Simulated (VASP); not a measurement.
Output of a VASP run:

**OSZICAR**
```
       N       E                     dE             d eps       ncg     rms          rms(c)
DAV:   1     0.363214963826E+03    0.36321E+03   -0.20814E+04  1876   0.275E+03
DAV:   2     0.263544117470E+02   -0.33686E+03   -0.32843E+03  1822   0.441E+02
DAV:   3    -0.642990053712E+01   -0.32784E+02   -0.31419E+02  2248   0.177E+02
DAV:   4    -0.748124158454E+01   -0.10513E+01   -0.10456E+01  2492   0.351E+01
DAV:   5    -0.749166920739E+01   -0.10428E-01   -0.10423E-01  2660   0.306E+00    0.154E+01
DAV:   6    -0.591434281586E+01    0.15773E+01   -0.26101E+01  2080   0.115E+02    0.717E+00
DAV:   7    -0.487644172254E+01    0.10379E+01   -0.66350E+00  2246   0.845E+01    0.485E+00
DAV:   8    -0.486157220755E+01    0.14870E-01   -0.41972E-01  2586   0.850E+00    0.318E+00
DAV:   9    -0.486190409067E+01   -0.33188E-03   -0.27812E-01  2810   0.128E+01    0.189E+00
DAV:  10    -0.483492749947E+01    0.26977E-01   -0.13266E-01  2946   0.992E+00    0.166E-01
DAV:  11    -0.483578800427E+01   -0.86050E-03   -0.12326E-02  2584   0.129E+00    0.205E-01
DAV:  12    -0.483564039280E+01    0.14761E-03   -0.32033E-04  2766   0.232E-01    0.715E-02
DAV:  13    -0.483560676769E+01    0.33625E-04   -0.17335E-04  2698   0.136E-01    0.147E-02
DAV:  14    -0.483560679087E+01   -0.23187E-07   -0.11237E-05  2230   0.355E-02    0.695E-03
DAV:  15    -0.483560686458E+01   -0.73703E-07   -0.34306E-07  1610   0.888E-03
   1 F= -.48356069E+01 E0= -.48352754E+01  d E =-.994356E-03
```

**OUTCAR**
```
------------------------ aborting loop because EDIFF is reached ----------------------------------------
  FORCE on cell =-STRESS in cart. coord.  units (eV):
  Direction    XX          YY          ZZ          XY          YZ          ZX
  --------------------------------------------------------------------------------------
  Total        0.2240993      0.2240993      0.2240993      0.0000000      0.0000000     -0.0000000
  in kB        6.7944980      6.7944980      6.7944980      0.0000000      0.0000000     -0.0000000
  external PRESSURE =       6.7944980 kB  Pullay stress =       0.0000000 kB
  volume of cell :       52.84
      direct lattice vectors                 reciprocal lattice vectors
     3.752590787  0.000000000  0.000000000     0.266482560  0.000000000  0.000000000
     0.000000000  3.752590787  0.000000000     0.000000000  0.266482560  0.000000000
     0.000000000  0.000000000  3.752590787     0.000000000  0.000000000  0.266482560
  FREE ENERGIE OF THE ION-ELECTRON SYSTEM (eV)
  ---------------------------------------------------
  free  energy   TOTEN  =        -4.8356068646 eV

  energy  without entropy=       -4.8346125083  energy(sigma->0) =       -4.83527541
```
(Selected blocks of OUTCAR.)

### POSCAR
```
Cu3Au
1
    3.7525907868     0.0000000000     0.0000000000
    0.0000000000     3.7525907868     0.0000000000
    0.0000000000     0.0000000000     3.7525907868
Cu Au
3 1
Direct
  0.0000000000   0.5000000000   0.5000000000
  0.5000000000   0.0000000000   0.5000000000
  0.5000000000   0.5000000000   0.0000000000
  0.0000000000   0.0000000000   0.0000000000
```

### Question
Write an INCAR and KPOINTS that could have produced this output.

### Answer
This is not unique; one that fits is the input of the run itself, rev-vdW-DF2, plane waves, VASP's PBE PAW potentials (set 64).

**INCAR**
```
SYSTEM = Cu3Au
PREC = Accurate
ENCUT = 520
EDIFF = 1E-7
NELM = 100
ALGO = Normal
LREAL = .FALSE.
LASPH = .TRUE.
ISMEAR = 1
SIGMA = 0.1
GGA = MK
PARAM1 = 0.1234568
PARAM2 = 0.7114
ZAB_VDW = -1.8867
LUSE_VDW = .TRUE.
AGGAC = 0.0
LMAXMIX = 6
LWAVE = .FALSE.
LCHARG = .FALSE.
ISIF = 2
```

KPOINTS:
```
Automatic mesh
0
Gamma
8 8 8
0 0 0
```

POTCAR, in this order: Cu Au (PBE.64 set). Program: vasp_std.

The compound is Cu3Au in the L1_2 structure. It was relaxed first.
